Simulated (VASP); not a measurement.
A 63-atom supercell of GaAs (zinc blende) holds As vacancy in charge state -1. It is relaxed twice, once without spin polarisation (0 μB) and once spin-polarised with the total moment held at 2 μB. Level of theory: PBE GGA, VASP's PBE PAW potentials (set 64) (plane waves; VASP). Numerical set-up: PREC = Normal, LREAL = Auto, ISYM = 0, NELECT = 252.0, EDIFF = 1E-5, 400 eV cut-off, 1×1×1 Γ-centred mesh, Gaussian smearing of 0.050 eV, potentials Ga As.

The cell is charged, with a uniform compensating background. The supercell is sampled at Γ alone, which is coarse: total energies, pressure and levels can be off, energies of defects by several tenths of an eV.

Which spin state lies lower, and by how much?

The state with 0 μB lies lower, by 0.44 eV. In the 2 μB run, smearing left defect levels fractionally filled and the vacancy's surroundings nearly symmetric. A distorted state with whole occupations may lie lower than this one, so the splitting is rough.

The cell is a supercell with a defect, built from GaAs (zinc blende).
